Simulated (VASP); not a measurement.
Level of theory: PBEsol GGA, VASP's PBE PAW potentials (set 64) (plane waves; VASP).

A VASP calculation is set up with these files.

File KPOINTS:
```
Automatic mesh
0
Gamma
1 1 1
0 0 0
```

### INCAR
```
ALGO=All
EDIFF=1E-6
ENCUT=520
GGA=PS
ISMEAR=0
ISPIN=2
ISYM=0
LASPH=T
LCHARG=F
LMAXMIX=4
LORBIT=10
LREAL=F
LWAVE=F
MAGMOM=5
NELM=200
NUPDOWN=5
PREC=Normal
SIGMA=0.01
SYSTEM=Mn atom
```

POSCAR:
```
Mn atom
13.0
  0.9230769231   0.0000000000   0.0000000000
  0.0000000000   0.9615384615   0.0000000000
  0.0000000000   0.0000000000   1.0000000000
Mn
1
Cartesian
  0.0000000000   0.0000000000   0.0000000000
```

POTCAR, in this order: Mn_pv (PBE.64 set). Program: vasp_gam. Read from the step before: WAVECAR.

Output of the run:

**OSZICAR**
```
       N       E                     dE             d eps       ncg     rms           ort
SDA:   1    -0.515974919374E+01   -0.51597E+01    0.00000E+00    13   0.110E-01   0.000E+00
CGA:   2    -0.516102412568E+01   -0.12749E-02   -0.12766E-02    13   0.430E-02   0.296E-04
CGA:   3    -0.516163395000E+01   -0.60982E-03   -0.60978E-03    13   0.179E-02   0.334E-07
CGA:   4    -0.516188631496E+01   -0.25236E-03   -0.25226E-03    13   0.477E-03  -0.317E-05
CGA:   5    -0.516195674934E+01   -0.70434E-04   -0.70442E-04    13   0.176E-03   0.146E-06
CGA:   6    -0.516199280832E+01   -0.36059E-04   -0.36062E-04    13   0.977E-04  -0.126E-06
CGA:   7    -0.516201271164E+01   -0.19903E-04   -0.19907E-04    13   0.425E-04  -0.153E-06
CGA:   8    -0.516202170188E+01   -0.89902E-05   -0.89980E-05    13   0.194E-04  -0.271E-06
CGA:   9    -0.516202611878E+01   -0.44169E-05   -0.44142E-05    13   0.685E-05   0.702E-07
CGA:  10    -0.516202763210E+01   -0.15133E-05   -0.15081E-05    13   0.263E-05   0.182E-06
CGA:  11    -0.516202836297E+01   -0.73087E-06   -0.72884E-06    13   0.113E-05   0.274E-07
   1 F= -.51620284E+01 E0= -.51620284E+01  d E =-.553562E-61  mag=     5.0000
```

OUTCAR:
```
------------------------ aborting loop because EDIFF is reached ----------------------------------------
  FORCE on cell =-STRESS in cart. coord.  units (eV):
  Direction    XX          YY          ZZ          XY          YZ          ZX
  --------------------------------------------------------------------------------------
  Total       -0.0085405     -0.0034909     -0.0079537      0.0000000      0.0000000     -0.0000000
  in kB       -0.0070171     -0.0028682     -0.0065350      0.0000000      0.0000000     -0.0000000
  external PRESSURE =      -0.0054734 kB  Pullay stress =       0.0000000 kB
  volume of cell :     1950.00
      direct lattice vectors                 reciprocal lattice vectors
    12.000000000  0.000000000  0.000000000     0.083333333  0.000000000  0.000000000
     0.000000000 12.500000000  0.000000000     0.000000000  0.080000000  0.000000000
     0.000000000  0.000000000 13.000000000     0.000000000  0.000000000  0.076923077
 POSITION                                       TOTAL-FORCE (eV/Angst)
 -----------------------------------------------------------------------------------
      0.00000      0.00000      0.00000        -0.000000      0.000000     -0.000000
 -----------------------------------------------------------------------------------
    total drift:                               -0.000000      0.000000     -0.000000
  FREE ENERGIE OF THE ION-ELECTRON SYSTEM (eV)
  ---------------------------------------------------
  free  energy   TOTEN  =        -5.1620283630 eV

  energy  without entropy=       -5.1620283630  energy(sigma->0) =       -5.16202836

 total charge

# of ion       s       p       d       tot
------------------------------------------
    1        0.543   5.971   4.646  11.160

 magnetization (x)

# of ion       s       p       d       tot
------------------------------------------
    1        0.059  -0.001   4.646   4.703
```
(Selected blocks of OUTCAR.)

OUTCAR:
```
 val. band max:       -4.3432046664   @ k =   0.0000   0.0000   0.0000

 cond. band min:      -3.7275311109   @ k =   0.0000   0.0000   0.0000


 Fermi energy:        -5.2504887282

 spin component 1

 k-point     1 :       0.0000    0.0000    0.0000
  band No.  band energies     occupation
      1     -55.9388      1.00000
      2     -55.9388      1.00000
      3     -55.9388      1.00000
      4      -8.1382      1.00000
      5      -8.1382      1.00000
      6      -8.1382      1.00000
      7      -8.1382      1.00000
      8      -8.1381      1.00000
      9      -5.4160      1.00000
     10      -1.3968      0.00000
     11      -1.3949      0.00000
     12      -1.3916      0.00000
     13      -0.1096      0.00000

 Fermi energy:        -4.2269885955

 spin component 2

 k-point     1 :       0.0000    0.0000    0.0000
  band No.  band energies     occupation
      1     -50.9428      1.00000
      2     -50.9428      1.00000
      3     -50.9428      1.00000
      4      -4.3432      1.00000
      5      -3.7275      0.00000
      6      -3.7275      0.00000
      7      -3.7275      0.00000
      8      -3.7275      0.00000
      9      -3.7274      0.00000
     10      -1.0322      0.00000
     11      -1.0277      0.00000
     12      -1.0212      0.00000
     13      -0.1538      0.00000
```

The atom is in its high-spin 3d5 4s2 state, the known ground configuration of manganese.

The cell is a free atom in a box.
